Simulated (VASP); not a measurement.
Calculation: PBE GGA with D3 dispersion (Becke-Johnson damping), VASP's PBE PAW potentials (set 64) (plane waves; VASP).

A VASP calculation is set up with these files.

### KPOINTS
```
kpoints
0
Gamma
 6 6 3
```

### POSCAR
```
MgI2
1
    2.0608115549    -3.5694299009     0.0000000000
    2.0608115549     3.5694299009    -0.0000000000
   -0.0000000000     0.0000000000     6.8779638994
Mg I
1 2
Direct
  1.0000000000   0.0000000000   0.0000000000
  0.3333330000   0.6666670000   0.2433850263
  0.6666670000   0.3333330000   0.7566149737
```

**INCAR**
```
SYSTEM=MgI2
PREC=Accurate; ENCUT=520; LREAL=.FALSE.
LASPH=.TRUE.
EDIFF=1E-6; NELM=100; ALGO=Normal
LMAXMIX=4
ISMEAR=0; SIGMA=0.05
GGA=PE; IVDW=12
IBRION=2; NSW=60; ISIF=3
EDIFFG=-0.02
LWAVE=.FALSE.; LCHARG=.FALSE.
```

POTCAR, in this order: Mg I (PBE.64 set). Program: vasp_std.

**Question.** Estimate the energy per atom (σ→0) and the dispersion energy per cell (three atoms).

**Answer.** 
```json
{
 "energy per atom (σ→0)": "-2.875 eV/atom",
 "dispersion_energy": "-0.941 eV"
}
```

File OSZICAR:
```
...
   1 F= -.86252856E+01 E0= -.86252856E+01  d E =-.862529E+01
       N       E                     dE             d eps       ncg     rms          rms(c)
DAV:   1    -0.768440304210E+01   -0.30009E-03   -0.32613E-03   416   0.332E-01    0.283E-02
DAV:   2    -0.768440577953E+01   -0.27374E-05   -0.12390E-04   456   0.787E-02    0.101E-02
DAV:   3    -0.768440209445E+01    0.36851E-05   -0.46956E-06   488   0.158E-02    0.505E-03
DAV:   4    -0.768440072487E+01    0.13696E-05   -0.24187E-06   396   0.969E-03    0.160E-03
DAV:   5    -0.768440055955E+01    0.16532E-06   -0.37615E-07   232   0.444E-03
   2 F= -.86253559E+01 E0= -.86253559E+01  d E =-.703087E-04
```

The compound is MgI2 in the 1T layered structure. This run relaxes it. Symmetry was kept, so distortions that lower it aren't found. The start is the result of an earlier pass.
